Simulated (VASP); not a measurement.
The system is AlB3P4.

```
CELL_PARAMETERS angstrom
-2.44945 2.44945 4.84720
2.44945 -2.44945 4.84720
2.44945 2.44945 -4.84720
ATOMIC_POSITIONS crystal
Al 0.00000 0.00000 0.00000
B 0.50000 0.50000 0.00000
B 0.75000 0.25000 0.50000
B 0.25000 0.75000 0.50000
P 0.12109 0.63385 0.00000
P 0.63385 0.12109 0.00000
P 0.87891 0.87891 0.51276
P 0.36615 0.36615 0.48724
```

The cell was built by a generator and needn't be a form met in nature.

```yaml
Program: VASP 6.6.1
Task: relaxation of cell and atoms
Functional: PBE
Potentials_or_basis: VASP PAW PBE potentials, release 64 (Al, B, P)
Cutoff: 520 eV
k_mesh: 4 × 4 × 4
Occupations: gaussian, width 0.15 eV
Spin: no spin polarisation
```

At the start: pressure 2.3 GPa; volume 14.54 Å³/atom.

Problem. Where does the relaxation end?

Solution. Over 6 steps the energy falls by 387.1 meV/atom and the volume is 13.80 Å³/atom (-5.1 %); space group I-42m (No. 121, to 0.05 Å).

Step by step:
```csv
step,energy change (eV),largest force (eV/Å),pressure (GPa),volume (Å³)
1,0.0000,6.4865,2.32,116.33
2,-2.5851,1.4434,-9.72,119.90
3,-2.8013,0.6709,-8.34,119.02
4,-3.0465,0.2701,4.15,107.08
5,-3.0869,0.3342,0.30,110.13
6,-3.0969,0.0124,0.12,110.36
```

Final structure:
```yaml
crystal:
  lattice:
    - [-2.40143, 2.40143, 4.78446]
    - [2.40143, -2.40143, 4.78446]
    - [2.40143, 2.40143, -4.78446]
  atoms:
    - { symbol: Al, position: [0.00000, 0.00000, 0.00000] }
    - { symbol: B, position: [0.50000, 0.50000, 0.00000] }
    - { symbol: B, position: [0.75000, 0.25000, 0.50000] }
    - { symbol: B, position: [0.25000, 0.75000, 0.50000] }
    - { symbol: P, position: [0.14268, 0.58824, 0.00000] }
    - { symbol: P, position: [0.58824, 0.14268, 0.00000] }
    - { symbol: P, position: [0.85732, 0.85732, 0.44555] }
    - { symbol: P, position: [0.41176, 0.41176, 0.55445] }
```

Caveat: the k mesh is coarse (spacing up to 0.45 Å⁻¹), so the values aren't converged; the relaxation stopped at a loose force limit of 0.08 eV/Å, so its end isn't a converged minimum.

The PBE cell relaxation behind this (8 atoms in its input) took 48 s of wall time on 4 MPI ranks of Intel Xeon Platinum 8488C (Sapphire Rapids). The command was `mpirun -np 4 vasp_std > vasp.out`. The host was shared with other jobs, which can slow a run.
